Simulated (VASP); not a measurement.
Consider the following.

```
Ta
1.0
   -1.62993     1.62993     1.62993
    1.62993    -1.62993     1.62993
    1.62993     1.62993    -1.62993
Ta
1
Direct
  0.00000   0.00000   0.00000
```

The numbers are results of LDA (Ceperley-Alder, Perdew-Zunger), VASP's LDA PAW potentials (set 64) (plane waves; VASP 6.6.1), not measurements. Numerical set-up: 480 eV cut-off, 18×18×18 Γ-centred mesh, first-order Methfessel-Paxton smearing of 0.10 eV, potentials Ta_pv.

Stress in GPa, positive for a compressed cell; the cube axes lie along x, y and z, and the ions stay on their sites.

```
strain                        σxx    σyy    σzz
--------------------------  -----  -----  -----
none                        -0.56  -0.56  -0.56
εxx = +0.5 %, εyy = +0.5 %  -2.93  -2.93  -2.37
εxx = -0.5 %, εyy = -0.5 %   1.92   1.92   1.36
εxx = +1.0 %, εyy = +1.0 %  -5.18  -5.18  -4.06
εxx = -1.0 %, εyy = -1.0 %   4.50   4.50   3.33
εxx = +1.5 %, εyy = +1.5 %  -7.29  -7.29  -5.65
εxx = -1.5 %, εyy = -1.5 %   7.18   7.18   5.33
εxx = +2.0 %, εyy = +2.0 %  -9.28  -9.28  -7.22
εxx = -2.0 %, εyy = -2.0 %  10.00  10.00   7.33
```

Problem. Fit C11 and C12 to these rows, and predict the stress for εxx = +3.0 %, εyy = +3.0 %.

Solution. Least squares on Δσ_i = −C11 ε_i − C12 (ε_j + ε_k) over all components shown gives C11 = 300 GPa and C12 = 183 GPa, and so σxx, σyy, σzz = -15.03, -15.03, -11.52 GPa. The run gave -12.93, -12.93, -10.23 GPa; the difference holds the non-linear terms and numerical noise.

Left out are shears, moved atoms, failed runs and, from the fit, strains over 2.5 %.

The compound is Ta in the bcc structure.
